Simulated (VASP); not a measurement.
# Cd16S15N (a cell with a defect) in VASP: single point with LDA

Aim: the single point of Cd16S15N (a cell with a defect) with LDA.

Everything below comes from runs of VASP 6.6.1. Logs are shortened: lines on timing, memory, paths and dates and some standing lists are left out, and cuts for length are marked.

**1. The cell of the first run**

The cell holds a defect, 32 atoms: a = 8.300 Å, b = 8.300 Å, c = 13.474 Å, α = 90.00°, β = 90.00°, γ = 60.00°.

**2. Single point, LDA**

INCAR

```
PREC     = Accurate       # precision mode
ENCUT    = 520            # plane-wave cutoff, eV
EDIFF    = 1E-6           # SCF threshold, eV
ISMEAR   = 0              # smearing method
SIGMA    = 0.01           # smearing width, eV
LREAL    = Auto         
LASPH    = T              # aspherical terms in the spheres
NELM     = 60             # most SCF steps
ALGO     = Normal         # electronic algorithm
ISIF     = 2              # what is computed and relaxed
LWAVE    = F              # write WAVECAR
LCHARG   = T              # write CHGCAR
GGA      = CA             # functional
LELF     = T              # ELF
LVHAR    = T            
NBANDS   = 166            # bands
NELECT   = 288.0        
LUSENCCL = F
```

KPOINTS

```
regular mesh
0
Gamma
  2 2 2
```

POSCAR

```
Cd16S15N
1.0
    4.1500000000     -7.1880108514      0.0000000000
   -4.1500000000     -7.1880108514      0.0000000000
    0.0000000000      0.0000000000    -13.4740000000
Cd N S
16 1 15
Direct
    0.8333333333      0.8333333333     -0.0279832115
    0.8333333333      0.8333333333      0.4997612536
    0.3339377456      0.8321245087     -0.0031879437
    0.3347586132      0.8304827736      0.5050897288
    0.3339377456      0.3339377456     -0.0031879437
    0.3347586132      0.3347586132      0.5050897288
    0.8321245087      0.3339377456     -0.0031879437
    0.8304827736      0.3347586132      0.5050897288
    0.1217541897      0.6891229051      0.7614142697
    0.1662624026      0.6668687987      0.2461773128
    0.6891229051      0.6891229051      0.7614142697
    0.6668687987      0.6668687987      0.2461773128
    0.6891229051      0.1217541897      0.7614142697
    0.6668687987      0.1662624026      0.2461773128
    0.1666666667      0.1666666667      0.7563180039
    0.1666666667      0.1666666667      0.2511537744
    0.8333333333      0.8333333333      0.8112938323
    0.8333333333      0.8333333333      0.3107457237
    0.3355332748      0.8289334504      0.8095870414
    0.3342708525      0.8314582950      0.3134594949
    0.3355332748      0.3355332748      0.8095870414
    0.3342708525      0.3342708525      0.3134594949
    0.8289334504      0.3355332748      0.8095870414
    0.8314582950      0.3342708525      0.3134594949
    0.1631587922      0.6684206039      0.5668554242
    0.1610170097      0.6694914951      0.0579910713
    0.6684206039      0.6684206039      0.5668554242
    0.6694914951      0.6694914951      0.0579910713
    0.6684206039      0.1631587922      0.5668554242
    0.6694914951      0.1610170097      0.0579910713
    0.1666666667      0.1666666667      0.5638219460
    0.1666666667      0.1666666667      0.0627294791
```

Potentials or basis: VASP PAW LDA potentials, release 64 (Cd, N, S).

On the command line:

```bash
$ cat potpaw_LDA.64/Cd/POTCAR potpaw_LDA.64/N/POTCAR potpaw_LDA.64/S/POTCAR > POTCAR
$ mpirun -np 1 vasp_std > vasp.out
```

OUTCAR:

```text
PREC = Accurate
   ENCUT = 520
   EDIFF = 1E-6
   ISMEAR = 0
   LREAL = Auto
   LASPH = T
   NELM = 60
   ISIF = 2
   GGA = CA
   NELECT = 288.0

 ion  position               nearest neighbor table
   1  0.833  0.833  0.972-  17 2.17  28 2.62  26 2.62  30 2.62  11 3.51   9 3.51  13 3.51
   2  0.833  0.833  0.500-  27 2.54  25 2.54  29 2.54  18 2.55
   3  0.334  0.832  0.997-  19 2.52  26 2.55  28 2.55  32 2.56
   4  0.335  0.830  0.505-  25 2.54  27 2.54  31 2.54  20 2.58
   5  0.334  0.334  0.997-  21 2.52  26 2.55  30 2.55  32 2.56
   6  0.335  0.335  0.505-  25 2.54  29 2.54  31 2.54  22 2.58
   7  0.832  0.334  0.997-  23 2.52  30 2.55  28 2.55  32 2.56
   8  0.830  0.335  0.505-  29 2.54  27 2.54  31 2.54  24 2.58
   9  0.122  0.689  0.761-  17 2.18  25 2.64  21 2.64  19 2.64   1 3.51  11 3.59  13 3.59
  10  0.166  0.667  0.246-  26 2.54  18 2.55  20 2.56  22 2.56
  11  0.689  0.689  0.761-  17 2.18  27 2.64  23 2.64  19 2.64   1 3.51   9 3.59  13 3.59
  12  0.667  0.667  0.246-  28 2.54  18 2.55  24 2.56  20 2.56
  13  0.689  0.122  0.761-  17 2.18  29 2.64  21 2.64  23 2.64   1 3.51  11 3.59   9 3.59
  14  0.667  0.166  0.246-  30 2.54  18 2.55  24 2.56  22 2.56
  15  0.167  0.167  0.756-  21 2.53  19 2.53  23 2.53  31 2.59
  16  0.167  0.167  0.251-  32 2.54  22 2.55  24 2.55  20 2.55
  17  0.833  0.833  0.811-   1 2.17  11 2.18   9 2.18  13 2.18
  18  0.833  0.833  0.311-  12 2.55  10 2.55  14 2.55   2 2.55
  19  0.336  0.829  0.810-   3 2.52  15 2.53  11 2.64   9 2.64
[... 11 lines left out ...]
  31  0.167  0.167  0.564-   6 2.54   4 2.54   8 2.54  15 2.59
  32  0.167  0.167  0.063-  16 2.54   5 2.56   7 2.56   3 2.56

  LATTYP: Found a hexagonal cell.
 ALAT       =     8.3000000000
 C/A-ratio  =     1.6233734940

  Lattice vectors:

 A1 = (   4.1500000000,   7.1880108514,   0.0000000000)
 A2 = (   4.1500000000,  -7.1880108514,   0.0000000000)
 A3 = (   0.0000000000,   0.0000000000, -13.4740000000)

Analysis of symmetry for initial positions (statically):
=====================================================================
 Subroutine PRICEL returns:
 Original cell was already a primitive cell.

 Routine SETGRP: Setting up the symmetry group for a
 hexagonal supercell.

 Subroutine GETGRP returns: Found  6 space group operations
 (whereof  2 operations were pure point group operations)
 out of a pool of 24 trial point group operations.

The static configuration has the point symmetry C_1h.
 The point group associated with its full space group is C_3v.

Analysis of symmetry for dynamics (positions and initial velocities):
[... 157 lines left out ...]
   ISIF   =      2    stress and relaxation
   ISYM   =      2    0-nonsym 1-usesym 2-fastsym
   POTIM  = 0.5000    time-step for ionic-motion
   TEBEG  =    0.0;   TEEND  =   0.0 temperature during run
   PSTRESS=    0.0 pullay stress
   NELECT =     288.0000    total number of electrons
   NUPDOWN=      -1.0000    fix difference up-down
   EMIN   =  10.00;   EMAX   =-10.00  energy-range for DOS
   EFERMI =   0.00;   METHOD = LEGACY
   ISMEAR =     0;   SIGMA  =   0.01  broadening in eV -4-tet -1-fermi 0-gaus
   EFERMI_NEDOS =   21; number of points for ismear=-14 and -15
   IALGO  =     38    algorithm
   IMIX   =      4    mixing-type and parameters
     AMIX     =   0.40;   BMIX     =  1.00
     AMIX_MAG =   1.60;   BMIX_MAG =  1.00
  volume/ion in A,a.u.               =      25.12       169.52
  Fermi-wavevector in a.u.,A,eV,Ry     =   1.162727  2.197236 18.394190  1.351935
  Thomas-Fermi vector in A             =   2.299285
   LORBIT       =      0    0 simple, 1 ext, 2 COOP (PROOUT), +10 PAW based schemes
   GGA     = CA    functional components
   LHFCALC =     F    Hartree Fock is set to
   AEXX    =    0.0000 exact exchange contribution
   IVDW    =     0    specifies the selected vdW correction
   LEPSILON=     F    determine dielectric tensor
   LRPA    =     F    only Hartree local field effects (RPA)
 non-spin polarized calculation
 Gauss-broadening in eV      SIGMA  =   0.01
  energy-cutoff  :      520.00
  volume of cell :      803.87
 maximum number of plane-waves:     21722
 NGX is ok and might be reduce to    64
   NGX = 31   NGY = 31   NGZ = 51

 number of electron     287.9999994 magnetization

 Free energy of the ion-electron system (eV)
  ---------------------------------------------------
  ext. energy  EPLUGINS =         0.00000000
  ---------------------------------------------------
  free energy    TOTEN  =      -117.27630287 eV

  energy without entropy =     -117.27630287  energy(sigma->0) =     -117.27630287

 E-fermi :   1.1529     XC(G=0):  -9.5062

 val. band max:        1.0684334950   @ k =   0.0000   0.0000   0.0000
 cond. band min:       1.6722245997   @ k =   0.0000   0.0000   0.0000
 fundamental gap:      0.6037911047
 Fermi energy:         1.1528685848

 k-point     1 :       0.0000    0.0000    0.0000
  band No.  band energies     occupation
      1     -11.4654      2.00000
      2     -11.3230      2.00000
      3     -11.1045      2.00000
      4     -11.0471      2.00000
      5     -10.9879      2.00000
      6     -10.9644      2.00000
[... 625 lines left out ...]
    155       4.9210      0.00000
    156       4.9743      0.00000
 [bands above 156 left out]

------------------------ aborting loop because EDIFF is reached ----------------------------------------

  FORCE on cell =-STRESS in cart. coord.  units (eV):
  Direction    XX          YY          ZZ          XY          YZ          ZX
  --------------------------------------------------------------------------------------
  -------------------------------------------------------------------------------------
  Total      -12.6505117    -12.6505117    -12.3795937      0.0000000     -0.0000000      0.0000000
  in kB      -25.2136266    -25.2136266    -24.6736623      0.0000000     -0.0000000      0.0000000
  external PRESSURE =     -25.0336385 kB  Pullay stress =       0.0000000 kB

 VOLUME and BASIS-vectors are now :
 -----------------------------------------------------------------------------
  energy-cutoff  :      520.00
  volume of cell :      803.87
      direct lattice vectors                 reciprocal lattice vectors
     4.150000000 -7.188010851  0.000000000     0.120481928 -0.069560273  0.000000000
    -4.150000000 -7.188010851  0.000000000    -0.120481928 -0.069560273 -0.000000000
     0.000000000  0.000000000-13.474000000     0.000000000 -0.000000000 -0.074217011

 POSITION                                       TOTAL-FORCE (eV/Angst)
 -----------------------------------------------------------------------------------
      0.00000    -11.98002    -13.09695        -0.000000      0.000000     -0.066603
      0.00000    -11.98002     -6.73378        -0.000000      0.000000     -0.000369
     -2.06748     -8.38167    -13.43105        -0.001060     -0.000612      0.005922
     -2.05726     -8.37577     -6.80558         0.000862      0.000498      0.000554
      0.00000     -4.80070    -13.43105        -0.000000      0.001224      0.005922
      0.00000     -4.81250     -6.80558        -0.000000     -0.000996      0.000554
[... 24 lines left out ...]
      0.00000     -2.39600     -7.59694        -0.000000      0.000000     -0.002946
      0.00000     -2.39600     -0.84522        -0.000000      0.000000      0.000852
 -----------------------------------------------------------------------------------
    total drift:                                0.000000      0.000004     -0.009761

  FREE ENERGIE OF THE ION-ELECTRON SYSTEM (eV)
  ---------------------------------------------------
  free  energy   TOTEN  =      -117.2763028713 eV

  energy  without entropy=     -117.2763028713  energy(sigma->0) =     -117.27630287
```

OSZICAR:

```text
N       E                     dE             d eps       ncg     rms          rms(c)
DAV:   1     0.219555560723E+04    0.21956E+04   -0.13935E+05  1328   0.160E+03
DAV:   2     0.531775120159E+02   -0.21424E+04   -0.20775E+04  1448   0.402E+02
DAV:   3    -0.124133471723E+03   -0.17731E+03   -0.17581E+03  1512   0.109E+02
DAV:   4    -0.128147291589E+03   -0.40138E+01   -0.39906E+01  1456   0.150E+01
DAV:   5    -0.128255062234E+03   -0.10777E+00   -0.10769E+00  1544   0.222E+00    0.319E+01
DAV:   6    -0.117686131421E+03    0.10569E+02   -0.36392E+01  1720   0.217E+01    0.240E+01
DAV:   7    -0.117430846356E+03    0.25529E+00   -0.70015E+00  1416   0.682E+00    0.138E+01
DAV:   8    -0.117311248797E+03    0.11960E+00   -0.10600E+00  1392   0.339E+00    0.256E+00
DAV:   9    -0.117280844770E+03    0.30404E-01   -0.28279E-01  1744   0.141E+00    0.790E-01
DAV:  10    -0.117276056514E+03    0.47883E-02   -0.53316E-02  1456   0.494E-01    0.335E-01
DAV:  11    -0.117276292434E+03   -0.23592E-03   -0.87849E-03  1408   0.214E-01    0.167E-01
DAV:  12    -0.117276271940E+03    0.20493E-04   -0.49177E-04  1584   0.886E-02    0.766E-02
DAV:  13    -0.117276304465E+03   -0.32524E-04   -0.24161E-04  1464   0.453E-02    0.267E-02
DAV:  14    -0.117276302573E+03    0.18914E-05   -0.33707E-05  1560   0.192E-02    0.123E-02
DAV:  15    -0.117276302871E+03   -0.29795E-06   -0.58872E-06  1216   0.701E-03
   1 F= -.11727630E+03 E0= -.11727630E+03  d E =-.153906E-33
```

Wall time 72 s (1 × NVIDIA H100 80GB with 1 thread of Intel Xeon Platinum 8481C at 2.70GHz (Sapphire Rapids), shared host); peak memory 1.8 GiB.

What came out:

```yaml
Free_energy: -117.2763 eV
Largest_force: 0.071 eV/Å
```

Forces in eV/Å, atoms in the order of the input:
```
Cd   0.000  0.000 -0.067
Cd   0.000  0.000  0.000
Cd  -0.001 -0.001  0.006
Cd   0.001  0.000  0.001
Cd   0.000  0.001  0.006
Cd   0.000 -0.001  0.001
Cd   0.001 -0.001  0.006
Cd  -0.001  0.000  0.001
Cd   0.059 -0.034  0.021
Cd   0.001 -0.001 -0.003
Cd   0.000  0.068  0.021
Cd   0.000  0.002 -0.003
Cd  -0.059 -0.034  0.021
Cd  -0.001 -0.001 -0.003
Cd   0.000  0.000  0.004
Cd   0.000  0.000 -0.004
N    0.000  0.000  0.009
S    0.000  0.000  0.002
S    0.018  0.010  0.011
S    0.001  0.001 -0.002
S    0.000 -0.021  0.011
S    0.000 -0.001 -0.002
S   -0.018  0.010  0.011
S   -0.001  0.001 -0.002
S    0.005 -0.003 -0.012
S   -0.010  0.006 -0.003
S    0.000  0.006 -0.012
S    0.000 -0.012 -0.003
S   -0.005 -0.003 -0.012
S    0.010  0.006 -0.003
S    0.000  0.000 -0.003
S    0.000  0.000  0.001
```

Caveat: the k points lie up to 0.44 Å⁻¹ apart; the cell carries a net charge on a neutralising background, which shifts energy and pressure; the cell is charged against a uniform background, so pressure and absolute levels hang on convention.
